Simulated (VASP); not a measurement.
Calculation: PBE GGA, VASP's PBE PAW potentials (set 64) (plane waves; VASP).

VASP ran on this input.

POSCAR:
```
ZrSe2
1
    1.6767349014    -2.9041932872     0.0000000000
    1.6767349014     2.9041932872    -0.0000000000
    0.0000000000    -0.0000000000     5.5203885000
Zr Se
1 2
Direct
  0.0000000000   1.0000000000   0.0000000000
  0.3333330000   0.6666670000   0.3064509883
  0.6666670000   0.3333330000   0.6935490117
```

File KPOINTS:
```
Automatic mesh
0
Gamma
11 11 6
0 0 0
```

**INCAR**
```
IBRION=2   ! conjugate gradients
PREC=Accurate
SYSTEM=ZrSe2
PSTRESS=450
NELM=100
LMAXMIX=4   ! l cut-off of mixed one-centre charges
GGA=PE
EDIFF=1E-6
LREAL=.False.   ! projection in real space or not
ISIF=3   ! ions, shape and volume
LWAVE=.False.
NSW=40   ! most ionic steps
ISMEAR=1
SIGMA=0.1
ENCUT=500
EDIFFG=-0.02   ! ionic stop
LCHARG=.False.
ALGO=Normal   ! blocked Davidson
LASPH=.True.   ! aspherical one-centre terms
```

POTCAR, in this order: Zr_sv Se (PBE.64 set). Program: vasp_std.

The resulting files:

File OSZICAR:
```
...
DAV:   4    -0.132340345517E+02   -0.11542E+00   -0.51752E-01  3448   0.431E+00    0.194E+00
DAV:   5    -0.132749023042E+02   -0.40868E-01   -0.18865E-01  4336   0.278E+00    0.139E+00
DAV:   6    -0.132992284586E+02   -0.24326E-01   -0.49402E-02  4440   0.132E+00    0.536E-01
DAV:   7    -0.133012193841E+02   -0.19909E-02   -0.32767E-03  3648   0.498E-01    0.687E-02
DAV:   8    -0.133012321588E+02   -0.12775E-04   -0.26060E-04  3744   0.113E-01    0.405E-02
DAV:   9    -0.133012181178E+02    0.14041E-04   -0.20079E-05  4384   0.403E-02    0.137E-02
DAV:  10    -0.133012180434E+02    0.74410E-07   -0.11508E-05  3744   0.253E-02    0.308E-03
DAV:  11    -0.133012180936E+02   -0.50205E-07   -0.42862E-07  1576   0.658E-03
   2 F= -.15661607E+01 E0= -.15659723E+01  d E =0.128974E+01
       N       E                     dE             d eps       ncg     rms          rms(c)
DAV:   1    -0.203477979942E+02   -0.70466E+01   -0.13156E+02  3128   0.118E+02    0.269E+01
DAV:   2    -0.182126471199E+02    0.21352E+01   -0.15557E+01  3616   0.336E+01    0.108E+01
DAV:   3    -0.171096016077E+02    0.11030E+01   -0.43883E+00  3920   0.138E+01    0.130E+00
DAV:   4    -0.171480001371E+02   -0.38399E-01   -0.48914E-01  4288   0.426E+00    0.181E+00
DAV:   5    -0.171746158569E+02   -0.26616E-01   -0.23848E-02  3328   0.120E+00    0.120E+00
DAV:   6    -0.172160908972E+02   -0.41475E-01   -0.81598E-02  4400   0.165E+00    0.177E-01
DAV:   7    -0.172165630311E+02   -0.47213E-03   -0.23244E-03  3392   0.397E-01    0.178E-01
DAV:   8    -0.172168642873E+02   -0.30126E-03   -0.73209E-04  4424   0.213E-01    0.246E-02
DAV:   9    -0.172168587599E+02    0.55274E-05   -0.26232E-05  3320   0.347E-02    0.215E-02
DAV:  10    -0.172168575985E+02    0.11614E-05   -0.75739E-06  3400   0.285E-02    0.366E-03
DAV:  11    -0.172168576694E+02   -0.70850E-07   -0.24299E-07  1632   0.427E-03
   3 F= -.30254558E+01 E0= -.30256702E+01  d E =-.169559E+00
       N       E                     dE             d eps       ncg     rms          rms(c)
DAV:   1    -0.171605901255E+02    0.56267E-01   -0.68630E-02  3000   0.256E+00    0.613E-01
DAV:   2    -0.171590950136E+02    0.14951E-02   -0.51421E-03  2976   0.720E-01    0.192E-01
DAV:   3    -0.171586522471E+02    0.44277E-03   -0.16475E-03  3960   0.303E-01    0.601E-02
DAV:   4    -0.171586847852E+02   -0.32538E-04   -0.12163E-04  3776   0.607E-02    0.358E-02
DAV:   5    -0.171587117463E+02   -0.26961E-04   -0.58705E-05  4464   0.370E-02    0.126E-02
DAV:   6    -0.171587183642E+02   -0.66180E-05   -0.92967E-06  4384   0.196E-02    0.488E-03
DAV:   7    -0.171587190435E+02   -0.67930E-06   -0.51783E-07  1512   0.688E-03
   4 F= -.30263745E+01 E0= -.30265859E+01  d E =-.170478E+00
       N       E                     dE             d eps       ncg     rms          rms(c)
DAV:   1    -0.170279921860E+02    0.13073E+00   -0.40809E+00  2912   0.161E+01    0.146E+00
DAV:   2    -0.170040798685E+02    0.23912E-01   -0.19284E-01  3512   0.322E+00    0.725E-01
DAV:   3    -0.169933562526E+02    0.10724E-01   -0.32135E-02  3648   0.152E+00    0.527E-01
DAV:   4    -0.169928267676E+02    0.52948E-03   -0.55878E-03  3920   0.440E-01    0.377E-01
DAV:   5    -0.169930619299E+02   -0.23516E-03   -0.53607E-04  4056   0.142E-01    0.131E-01
DAV:   6    -0.169930975384E+02   -0.35609E-04   -0.41638E-04  4320   0.131E-01    0.212E-02
DAV:   7    -0.169931028709E+02   -0.53325E-05   -0.13774E-05  3304   0.298E-02    0.480E-03
DAV:   8    -0.169931030313E+02   -0.16035E-06   -0.13343E-06  2144   0.801E-03
   5 F= -.30753328E+01 E0= -.30753287E+01  d E =-.489583E-01
       N       E                     dE             d eps       ncg     rms          rms(c)
DAV:   1    -0.169220255966E+02    0.71077E-01   -0.58405E-01  2792   0.606E+00    0.550E-01
DAV:   2    -0.169187417546E+02    0.32838E-02   -0.28208E-02  3624   0.122E+00    0.286E-01
DAV:   3    -0.169171817417E+02    0.15600E-02   -0.46874E-03  3584   0.574E-01    0.194E-01
DAV:   4    -0.169170930169E+02    0.88725E-04   -0.90731E-04  4008   0.174E-01    0.139E-01
DAV:   5    -0.169171317419E+02   -0.38725E-04   -0.65465E-05  3872   0.510E-02    0.554E-02
DAV:   6    -0.169171407377E+02   -0.89959E-05   -0.69827E-05  4344   0.511E-02    0.750E-03
DAV:   7    -0.169171418929E+02   -0.11551E-05   -0.19818E-06  2552   0.115E-02    0.175E-03
DAV:   8    -0.169171419648E+02   -0.71931E-07   -0.23901E-07  1528   0.388E-03
   6 F= -.30798589E+01 E0= -.30799020E+01  d E =-.534843E-01
       N       E                     dE             d eps       ncg     rms          rms(c)
DAV:   1    -0.169059673801E+02    0.11175E-01   -0.11652E-02  2784   0.855E-01    0.775E-02
DAV:   2    -0.169059002250E+02    0.67155E-04   -0.56536E-04  3632   0.173E-01    0.411E-02
DAV:   3    -0.169058680554E+02    0.32170E-04   -0.93826E-05  3592   0.811E-02    0.271E-02
DAV:   4    -0.169058663863E+02    0.16691E-05   -0.18534E-05  3960   0.249E-02    0.195E-02
DAV:   5    -0.169058678272E+02   -0.14409E-05   -0.10432E-06  1824   0.718E-03    0.809E-03
DAV:   6    -0.169058684238E+02   -0.59651E-06   -0.18135E-06  1928   0.830E-03
   7 F= -.30799288E+01 E0= -.30800138E+01  d E =-.535542E-01
       N       E                     dE             d eps       ncg     rms          rms(c)
DAV:   1    -0.169212624944E+02   -0.15395E-01   -0.21431E-01  2824   0.382E+00    0.313E-01
DAV:   2    -0.169194280125E+02    0.18345E-02   -0.16419E-02  3384   0.820E-01    0.158E-01
DAV:   3    -0.169190428607E+02    0.38515E-03   -0.11410E-03  3152   0.224E-01    0.792E-02
DAV:   4    -0.169189226039E+02    0.12026E-03   -0.38150E-04  3664   0.155E-01    0.183E-02
DAV:   5    -0.169189234543E+02   -0.85043E-06   -0.20343E-05  3360   0.326E-02    0.100E-02
DAV:   6    -0.169189234115E+02    0.42779E-07   -0.97920E-07  2280   0.738E-03
   8 F= -.30810302E+01 E0= -.30812711E+01  d E =-.110146E-02
       N       E                     dE             d eps       ncg     rms          rms(c)
DAV:   1    -0.169182904182E+02    0.63304E-03   -0.64530E-04  2824   0.210E-01    0.172E-02
DAV:   2    -0.169182851356E+02    0.52826E-05   -0.48604E-05  3400   0.447E-02    0.893E-03
DAV:   3    -0.169182839409E+02    0.11947E-05   -0.33569E-06  2440   0.123E-02    0.444E-03
DAV:   4    -0.169182836303E+02    0.31059E-06   -0.11903E-06  1440   0.935E-03
   9 F= -.30810339E+01 E0= -.30812683E+01  d E =-.110518E-02
       N       E                     dE             d eps       ncg     rms          rms(c)
DAV:   1    -0.168660768969E+02    0.52207E-01   -0.68573E-02  2928   0.250E+00    0.590E-01
DAV:   2    -0.168647315688E+02    0.13453E-02   -0.43023E-03  3104   0.646E-01    0.196E-01
DAV:   3    -0.168643207274E+02    0.41084E-03   -0.16411E-03  3976   0.312E-01    0.649E-02
DAV:   4    -0.168643529242E+02   -0.32197E-04   -0.95476E-05  3488   0.621E-02    0.299E-02
DAV:   5    -0.168643782430E+02   -0.25319E-04   -0.69464E-05  4488   0.438E-02    0.121E-02
DAV:   6    -0.168643813592E+02   -0.31162E-05   -0.18980E-06  2440   0.113E-02    0.439E-03
DAV:   7    -0.168643820021E+02   -0.64286E-06   -0.41120E-07  1544   0.568E-03
  10 F= -.30807526E+01 E0= -.30810120E+01  d E =0.281351E-03
       N       E                     dE             d eps       ncg     rms          rms(c)
DAV:   1    -0.169034424216E+02   -0.39061E-01   -0.34227E-02  2928   0.177E+00    0.415E-01
DAV:   2    -0.169027787639E+02    0.66366E-03   -0.21776E-03  3112   0.458E-01    0.139E-01
DAV:   3    -0.169025711477E+02    0.20762E-03   -0.82290E-04  3968   0.221E-01    0.455E-02
DAV:   4    -0.169025821646E+02   -0.11017E-04   -0.47807E-05  3488   0.440E-02    0.210E-02
DAV:   5    -0.169025880500E+02   -0.58854E-05   -0.35420E-05  4440   0.311E-02    0.832E-03
DAV:   6    -0.169025878806E+02    0.16940E-06   -0.84291E-07  1816   0.800E-03
  11 F= -.30810930E+01 E0= -.30813351E+01  d E =-.590272E-04
```

### OUTCAR
```
------------------------ aborting loop because EDIFF is reached ----------------------------------------
  FORCE on cell =-STRESS in cart. coord.  units (eV):
  Direction    XX          YY          ZZ          XY          YZ          ZX
  --------------------------------------------------------------------------------------
  Total       13.8205653     13.8206486     13.8240748      0.0000000      0.0000000      0.0000000
  in kB      449.9697329    449.9724456    450.0839943      0.0000000      0.0000000      0.0000000
  external PRESSURE =       0.0087243 kB  Pullay stress =     450.0000000 kB
  volume of cell :       49.21
      direct lattice vectors                 reciprocal lattice vectors
     1.610590940 -2.789633748  0.000000000     0.310445059 -0.179234998  0.000000000
     1.610590940  2.789633748 -0.000000000     0.310445059  0.179234998 -0.000000000
     0.000000000  0.000000000  5.476343121     0.000000000  0.000000000  0.182603606
  FREE ENERGIE OF THE ION-ELECTRON SYSTEM (eV)
  ---------------------------------------------------
  free  energy   TOTEN  =       -16.9025878806 eV

  energy  without entropy=      -16.9033141420  energy(sigma->0) =      -16.90282997
  enthalpy is  TOTEN    =        -3.0810929658 eV   P V=       13.8214949148

 reached required accuracy - stopping structural energy minimisation
```
(Selected blocks of OUTCAR.)

**CONTCAR**
```
ZrSe2
   1.00000000000000
     1.6105909403611602   -2.7896337476973674    0.0000000000000000
     1.6105909403611602    2.7896337476973674   -0.0000000000000000
     0.0000000000000000    0.0000000000000000    5.4763431214094869
  Zr              Se
     1     2
Direct
     1.0000000000000000    0.0000000000000000    0.0000000000000000
     0.3333330000000032    0.6666669999999968    0.3151686635294912
     0.6666669999999968    0.3333330000000032    0.6848313364705088
```

Energy and stress use the plane-wave basis of the starting cell. Without a dispersion term in the relaxation, distances and binding between the weakly bound layers, chains or molecules are unreliable, and so is what depends on them.

The compound is ZrSe2 in the 1T layered structure. This run relaxes it under an external pressure of 45 GPa. Symmetry was kept, so distortions that lower it aren't found.
